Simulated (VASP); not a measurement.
# A VASP study of BaTi2As2O (PBEsol): structure first, properties next, part 2 of 5

Aim: relax BaTi2As2O, then compute properties on the relaxed cell. The start is a computed cell from the Materials Project.

VASP 6.6.1; PBEsol, no spin polarisation; plane waves and PAW (Ba_sv, Ti_sv, As, O).

Still holding for the runs below: This run has no spin polarisation, although Ti can carry a moment. The k-mesh is coarse for a metal.

So far. Step 2 (Relaxing cell and atoms (PBEsol)): It ends with a largest force of 0.006 eV/Å and a pressure of -0.05 GPa.

## Step 3: Second relaxation

The basis stayed that of the start cell while the cell moved. A rerun from the cell reached resets it; the error of the finite cutoff stays.

Contents of INCAR:

```
SYSTEM = BaTi2As2O
PREC = Accurate
ENCUT = 520
EDIFF = 1E-06
NELM = 100
ISMEAR = 0
SIGMA = 0.05
LREAL = .FALSE.
ALGO = Normal
GGA = PS
NBANDS = 31
LASPH = .TRUE.
LORBIT = 11
LWAVE = .FALSE.
LCHARG = .FALSE.
KPAR = 4
IBRION = 2
NSW = 60
ISIF = 3
EDIFFG = -0.01
```

Contents of POSCAR:

```
BaTi2As2O
1.0
    4.0086765299      0.0000000000      0.0000000000
    0.0000000000      4.0086765299      0.0000000000
    0.0000000000      0.0000000000      7.2707842006
Ba Ti As O
1 2 2 1
Direct
    0.5000000000      0.5000000000      0.5000000000
    0.0000000000      0.5000000000      0.0000000000
    0.5000000000      0.0000000000      0.0000000000
    0.0000000000      0.0000000000      0.2429978270
    0.0000000000      0.0000000000      0.7570021730
    0.5000000000      0.5000000000      0.0000000000
```

Contents of KPOINTS:

```
Automatic mesh
0
Gamma
6 6 3
0 0 0
```

PAW data sets: Ba_sv, Ti_sv, As and O (PBE family, release 64).

Run with:

```sh
> mpirun -np 4 vasp_std
```

The log of the run:

```text
[banner, memory and clock lines left out]
running    4 mpi-ranks, on    1 nodes
 distrk:  each k-point on    1 cores,    4 groups
 distr:  one band on    1 cores,    1 groups

 POSCAR found type information on POSCAR BaTiAsO
 POSCAR found :  4 types and       6 ions
 [... a notice as in an earlier step ...]

 LDA part: xc-table for (Slater+PW92), standard interpolation
 POSCAR, INCAR and KPOINTS ok, starting setup
 FFT: planning ... GRIDC
 FFT: planning ... GRID_SOFT
 FFT: planning ... GRID
 WAVECAR not read
 entering main loop
       N       E                     dE             d eps       ncg     rms          rms(c)
DAV:   1     0.591481585628E+03    0.59148E+03   -0.24091E+04  1240   0.167E+03
DAV:   2     0.359406718570E+02   -0.55554E+03   -0.53988E+03  1330   0.484E+02
DAV:   3    -0.442963863939E+02   -0.80237E+02   -0.78635E+02  2026   0.162E+02
DAV:   4    -0.504853243767E+02   -0.61889E+01   -0.61621E+01  1866   0.395E+01
DAV:   5    -0.508077540468E+02   -0.32243E+00   -0.32233E+00  1766   0.762E+00    0.206E+01
DAV:   6    -0.455797233130E+02    0.52280E+01   -0.59606E+01  1731   0.532E+01    0.101E+01
DAV:   7    -0.443683448027E+02    0.12114E+01   -0.17205E+01  1713   0.274E+01    0.625E+00
DAV:   8    -0.441150218730E+02    0.25332E+00   -0.15947E+00  1655   0.861E+00    0.205E+00
DAV:   9    -0.441253921600E+02   -0.10370E-01   -0.41244E-01  1956   0.346E+00    0.131E+00
DAV:  10    -0.441116308229E+02    0.13761E-01   -0.15472E-01  1782   0.287E+00    0.408E-01
DAV:  11    -0.441121734827E+02   -0.54266E-03   -0.64064E-03  1607   0.593E-01    0.111E-01
DAV:  12    -0.441120099550E+02    0.16353E-03   -0.86306E-04  1920   0.183E-01    0.405E-02
DAV:  13    -0.441120263708E+02   -0.16416E-04   -0.18671E-04  1910   0.915E-02    0.108E-02
DAV:  14    -0.441120264429E+02   -0.72018E-07   -0.18669E-05  1795   0.220E-02    0.593E-03
DAV:  15    -0.441120267198E+02   -0.27697E-06   -0.86939E-07   992   0.735E-03
   1 F= -.44112027E+02 E0= -.44110706E+02  d E =-.441120E+02
 curvature:   0.00 expect dE= 0.000E+00 dE for cont linesearch  0.000E+00
 trial: gam= 0.00000 g(F)=  0.355E-05 g(S)=  0.294E-04 ort = 0.000E+00 (trialstep = 0.100E+01)
 search vector abs. value=  0.330E-04
 reached required accuracy - stopping structural energy minimisation
```

The job ended after 22 s (4 MPI ranks of AMD EPYC 7R43, shared host; peak memory 0.93 GiB).

OUTCAR, selected parts (step 3):

```text
  LATTYP: Found a simple tetragonal cell.
 ALAT       =     4.0086765299
 C/A-ratio  =     1.8137617606

The static configuration has the point symmetry D_4h.

 Found     20 irreducible k-points:

   dimension x,y,z NGX =    30 NGY =   30 NGZ =   54
   dimension x,y,z NGXF=    60 NGYF=   60 NGZF=  108

   ENCUT  =  520.0 eV  38.22 Ry    6.18 a.u.   7.45  7.45 13.52*2*pi/ulx,y,z

   NELECT =      50.0000    total number of electrons

 E-fermi :   6.0028

 k-point     1 :       0.0000    0.0000    0.0000
  band No.  band energies     occupation
    ...
     22       4.2587      2.00000
     23       4.9573      2.00000
     24       5.4012      2.00000
     25       5.4012      2.00000
     26       5.7423      2.00000
     27       6.3003      0.00000
     28       7.0763      0.00000
     29       7.0763      0.00000
     30       7.4288      0.00000
     31       8.1919      0.00000

 k-point     2 :       0.1667    0.0000    0.0000
  band No.  band energies     occupation
    ...
     22       3.8240      2.00000
     23       4.2634      2.00000
     24       5.2565      2.00000
     25       5.6136      2.00000
     26       5.8078      2.00000
     27       6.6711      0.00000
     28       6.8718      0.00000
     29       7.2390      0.00000
     30       7.5553      0.00000
     31       8.2377      0.00000

  Total       -0.0423590     -0.0423590     -0.0084542      0.0000000     -0.0000000      0.0000000
  in kB       -0.5808622     -0.5808622     -0.1159315      0.0000000     -0.0000000      0.0000000
  external PRESSURE =      -0.4258853 kB  Pullay stress =       0.0000000 kB

  energy-cutoff  :      520.00
  volume of cell :      116.84
      direct lattice vectors                 reciprocal lattice vectors
     4.008676530  0.000000000  0.000000000     0.249458891  0.000000000  0.000000000
     0.000000000  4.008676530  0.000000000     0.000000000  0.249458891  0.000000000
     0.000000000  0.000000000  7.270784201     0.000000000  0.000000000  0.137536746

 POSITION                                       TOTAL-FORCE (eV/Angst)
 -----------------------------------------------------------------------------------
      2.00434      2.00434      3.63539         0.000000      0.000000      0.000000
      0.00000      2.00434      0.00000         0.000000      0.000000      0.000000
      2.00434      0.00000      0.00000         0.000000      0.000000      0.000000
      0.00000      0.00000      1.76678         0.000000      0.000000      0.006069
      0.00000      0.00000      5.50400        -0.000000      0.000000     -0.006069
      2.00434      2.00434      0.00000         0.000000      0.000000      0.000000
 -----------------------------------------------------------------------------------
    total drift:                                0.000000     -0.000000      0.000000

  FREE ENERGIE OF THE ION-ELECTRON SYSTEM (eV)
  ---------------------------------------------------
  free  energy   TOTEN  =       -44.1120267198 eV

  energy  without entropy=      -44.1093847777  energy(sigma->0) =      -44.11070575

 total charge
# of ion       s       p       d       tot
------------------------------------------
    1        2.007   5.578   0.338   7.922
    2        2.185   6.174   1.955  10.313
    3        2.185   6.174   1.955  10.313
    4        1.215   1.613   0.025   2.852
    5        1.215   1.613   0.025   2.852
    6        1.561   3.489   0.000   5.050
--------------------------------------------------
tot         10.366  24.641   4.297  39.304

[... 4 parts as in an earlier step ...]

[... 6 further parts left out ...]
```

Little changed from the start: no atom moved by 0.005 Å and no cell edge by 0.1 %.

Numbers from this step:

* pressure: -0.04259 GPa
* SCF cycles over all ionic steps: 15

It ends with a largest force of 0.006 eV/Å and a pressure of -0.04 GPa. The volume moved by under 0.01 %: the run met its threshold at the first step.

## Step 4: Single point with fields (PBEsol)

A single point on the relaxed cell gives a clean self-consistent state, with density, ELF and potential written out.

INCAR, as its differences from that of step 3:

```diff
@@ -14,7 +14,5 @@
 LWAVE = .FALSE.
-LCHARG = .FALSE.
-KPAR = 4
-IBRION = 2
-NSW = 60
-ISIF = 3
-EDIFFG = -0.01
+LCHARG = .TRUE.
+ISIF = 2
+LELF = .TRUE.
+LVHAR = .TRUE.
```

POSCAR is that of step 3.

KPOINTS is that of step 3.

Run with:

```sh
> mpirun -np 4 vasp_std
```

The log of the run:

```text
[banner, memory and clock lines left out]
running    4 mpi-ranks, on    1 nodes
 distrk:  each k-point on    4 cores,    1 groups
 distr:  one band on    1 cores,    4 groups

 POSCAR found type information on POSCAR BaTiAsO
 POSCAR found :  4 types and       6 ions
 [... a notice as in an earlier step ...]

 LDA part: xc-table for (Slater+PW92), standard interpolation
|                                                                             |
|           W    W    AA    RRRRR   N    N  II  N    N   GGGG   !!!           |
|           W    W   A  A   R    R  NN   N  II  NN   N  G    G  !!!           |
|           W    W  A    A  R    R  N N  N  II  N N  N  G       !!!           |
|           W WW W  AAAAAA  RRRRR   N  N N  II  N  N N  G  GGG   !            |
|           WW  WW  A    A  R   R   N   NN  II  N   NN  G    G                |
|           W    W  A    A  R    R  N    N  II  N    N   GGGG   !!!           |
|                                                                             |
|     The number of bands has been changed from the values supplied in        |
|     The orbitals not found in the WAVECAR file will be initialized with     |
|     random numbers, which is usually adequate. For correlated               |
|     calculations, however, you should redo the groundstate calculation.     |
|     I found NBANDS = 31. Now, NBANDS = 32.                                  |
|                                                                             |

 POSCAR, INCAR and KPOINTS ok, starting setup
 FFT: planning ... GRIDC
 FFT: planning ... GRID_SOFT
 FFT: planning ... GRID
 WAVECAR not read
 entering main loop
       N       E                     dE             d eps       ncg     rms          rms(c)
DAV:   1     0.571836507950E+03    0.57184E+03   -0.23867E+04  1288   0.161E+03
DAV:   2     0.289454644432E+02   -0.54289E+03   -0.52476E+03  1392   0.465E+02
DAV:   3    -0.446438626754E+02   -0.73589E+02   -0.72170E+02  2016   0.155E+02
DAV:   4    -0.505229283218E+02   -0.58791E+01   -0.58104E+01  1992   0.373E+01
DAV:   5    -0.508069738349E+02   -0.28405E+00   -0.28399E+00  1752   0.713E+00    0.206E+01
DAV:   6    -0.455934607768E+02    0.52135E+01   -0.56567E+01  1800   0.515E+01    0.102E+01
DAV:   7    -0.443849453394E+02    0.12085E+01   -0.16325E+01  1776   0.270E+01    0.635E+00
DAV:   8    -0.441186809983E+02    0.26626E+00   -0.14976E+00  1704   0.834E+00    0.214E+00
DAV:   9    -0.441278083317E+02   -0.91273E-02   -0.46163E-01  2000   0.364E+00    0.138E+00
DAV:  10    -0.441108566080E+02    0.16952E-01   -0.14084E-01  1848   0.274E+00    0.428E-01
DAV:  11    -0.441122133941E+02   -0.13568E-02   -0.63834E-03  1544   0.545E-01    0.116E-01
DAV:  12    -0.441120247669E+02    0.18863E-03   -0.59785E-04  1768   0.158E-01    0.455E-02
DAV:  13    -0.441120253767E+02   -0.60985E-06   -0.29578E-04  2008   0.111E-01    0.140E-02
DAV:  14    -0.441120264139E+02   -0.10372E-05   -0.26406E-05  1840   0.272E-02    0.714E-03
DAV:  15    -0.441120268550E+02   -0.44114E-06   -0.15215E-06  1216   0.902E-03
   1 F= -.44112027E+02 E0= -.44110706E+02  d E =-.264218E-02
```

The job ended after 24 s (4 MPI ranks; peak memory 0.54 GiB).

OUTCAR, selected parts (step 4):

```text
The static configuration has the point symmetry D_4h.

 Found     20 irreducible k-points:

   k-points           NKPTS =     20   k-points in BZ     NKDIM =     20   number of bands    NBANDS=     32

   NELECT =      50.0000    total number of electrons

 E-fermi :   6.0027

 k-point     1 :       0.0000    0.0000    0.0000
  band No.  band energies     occupation
    ...
     22       4.2587      2.00000
     23       4.9572      2.00000
     24       5.4012      2.00000
     25       5.4012      2.00000
     26       5.7423      2.00000
     27       6.3003      0.00000
     28       7.0763      0.00000
     29       7.0763      0.00000
     30       7.4287      0.00000
     31       8.1919      0.00000
    ...

 k-point     2 :       0.1667    0.0000    0.0000
  band No.  band energies     occupation
    ...
     22       3.8240      2.00000
     23       4.2634      2.00000
     24       5.2565      2.00000
     25       5.6136      2.00000
     26       5.8078      2.00000
     27       6.6711      0.00000
     28       6.8718      0.00000
     29       7.2390      0.00000
     30       7.5553      0.00000
     31       8.2353      0.00000
    ...

  Total       -0.0417503     -0.0417503     -0.0082703      0.0000000      0.0000000      0.0000000
  in kB       -0.5725148     -0.5725148     -0.1134089      0.0000000      0.0000000      0.0000000
  external PRESSURE =      -0.4194795 kB  Pullay stress =       0.0000000 kB

 POSITION                                       TOTAL-FORCE (eV/Angst)
 -----------------------------------------------------------------------------------
      2.00434      2.00434      3.63539         0.000000      0.000000      0.000000
      0.00000      2.00434      0.00000         0.000000      0.000000      0.000000
      2.00434      0.00000      0.00000         0.000000      0.000000      0.000000
      0.00000      0.00000      1.76678        -0.000000     -0.000000      0.006198
      0.00000      0.00000      5.50400         0.000000     -0.000000     -0.006198
      2.00434      2.00434      0.00000         0.000000      0.000000      0.000000
 -----------------------------------------------------------------------------------
    total drift:                                0.000000     -0.000000      0.000000

  FREE ENERGIE OF THE ION-ELECTRON SYSTEM (eV)
  ---------------------------------------------------
  free  energy   TOTEN  =       -44.1120268550 eV

  energy  without entropy=      -44.1093846797  energy(sigma->0) =      -44.11070577

 total charge
# of ion       s       p       d       tot
------------------------------------------
    1        2.007   5.578   0.338   7.923
    2        2.185   6.174   1.955  10.313
    3        2.185   6.174   1.955  10.313
    4        1.215   1.613   0.025   2.852
    5        1.215   1.613   0.025   2.852
    6        1.561   3.489   0.000   5.050
--------------------------------------------------
tot         10.366  24.641   4.297  39.304

[... 9 parts as in an earlier step ...]

[... 3 further parts left out ...]
```

Numbers from this step:

```yaml
scf_cycles: 15
bands: 32
pressure: -0.04195 GPa
```

Valence electrons inside each PAW sphere by angular momentum. Sphere charges, by row:

```tsv
atom	s (e)	p (e)	d (e)	tot (e)
Ba1	2.007	5.578	0.338	7.923
Ti2	2.185	6.174	1.955	10.31
Ti3	2.185	6.174	1.955	10.31
As4	1.215	1.613	0.025	2.852
As5	1.215	1.613	0.025	2.852
O6	1.561	3.489	0	5.05
```

Electrostatic potential energy in the ac plane at fractional y = 0.500, with atoms of Ba and Ti and O within 0.2 Å of it. With pseudopotentials it is smooth inside the atoms' cores, unlike the true potential.

Ten even steps from '0' (-56 eV) to '9' (3 eV), each cell a mean:
```
00368600278510
12589854788731
56899999999876
88999999999998
99999999999999
99999999999999
99999999999999
99999888889999
99998777778999
99987666677899
99887644567899
99876543457889
99876544467899
99987655667899
99988776778899
99998888889999
99999998999999
99999999999999
99999999999999
99999999999999
77899999999987
23689987899853
00378610378610
00268400068500
```
Columns run along a (4.0 Å; values clipped at the 3rd and 97th percentile), rows up along c (7.3 Å). Atoms in or near the plane, at fractional coordinates: Ba at (0.50, 0.50), Ti at (0.00, 0.00), O at (0.50, 0.00).

Valence density in the ac plane at fractional y = 0.500, with atoms of Ba and Ti and O within 0.2 Å of it. It is the smooth field of the valence electrons, not physical close to the nuclei.

Ten steps, logarithmic in the rise over the least value, from '0' (0 e/Å³) to '9' (13 e/Å³), each cell a mean:
```
98634678753478
76423466542257
43111233221123
11100111100011
10000000000001
00000000000000
00000000000000
00001122210000
00012344331100
00123455543100
00124544554200
00134532454200
00134543454200
00124555543200
00013444432100
00001223221000
00000011100000
00000000000000
00000000000000
11000000000001
32111122211112
65322345432245
98533577653368
99644688763479
```
Columns run along a (4.0 Å), rows up along c (7.3 Å). Atoms in or near the plane, at fractional coordinates: Ba at (0.50, 0.50), Ti at (0.00, 0.00), O at (0.50, 0.00).

ELF in the ac plane at fractional y = 0.500, with atoms of Ba and Ti and O within 0.2 Å of it. It is the smooth field of the valence electrons, not physical close to the nuclei.

Ten even steps from '_' (0.02) to '@' (0.96), each cell a mean:
```
@@%%--..++%%##**%%%%--..++%%
**++..__==##%%%%%%##::__::++
::..____::==**##**==..____::
..________..----::..________
......__________________....
::::..________________....::
::....__________________....
....____..--++++==--..____..
______..++##%%%%%%##--..____
____..==%%@@@@%%@@@@##--____
____::##@@%%####%%@@%%**..__
____--##@@%%**==##%%%%##..__
____--##@@%%****##%%%%**..__
____..++%%@@%%%%%%@@%%==____
______::##%%@@@@%%%%++::____
..______::++####**==..______
....______..::::..______....
::::..__________________..::
::::..________________....::
....______....::..________..
....____..--++**++--______..
==--..__--**%%%%##**..__..--
%%##--..++%%####%%%%::..==##
@@@@==..++%%**==##%%--::**@@
```
Columns run along a (4.0 Å), rows up along c (7.3 Å). Atoms in or near the plane, at fractional coordinates: Ba at (0.50, 0.50), Ti at (0.00, 0.00), O at (0.50, 0.00).

In this run the pressure is -0.04 GPa, small enough to go on.

(Part 2 of 5 ends here.)

[Lines on the potential files, build, host, timing and source positions are cut from VASP's logs without a mark.]

[Logs are printed without paths, hosts, clocks, repeated set-up lines and the standing remarks that a program may print on its own settings, such as how far it seeks lower states.]

[Hosts, paths, dates, database ids (printed as entryN), source tags and the programs' standing remarks are cut or masked in the printed files.]

[A measured line is paired with the nearest computed mode of its activity, which favours agreement.]

[In band tables of VASP the shares of atoms and orbitals are scaled to a sum of 1 inside the atoms' spheres.]
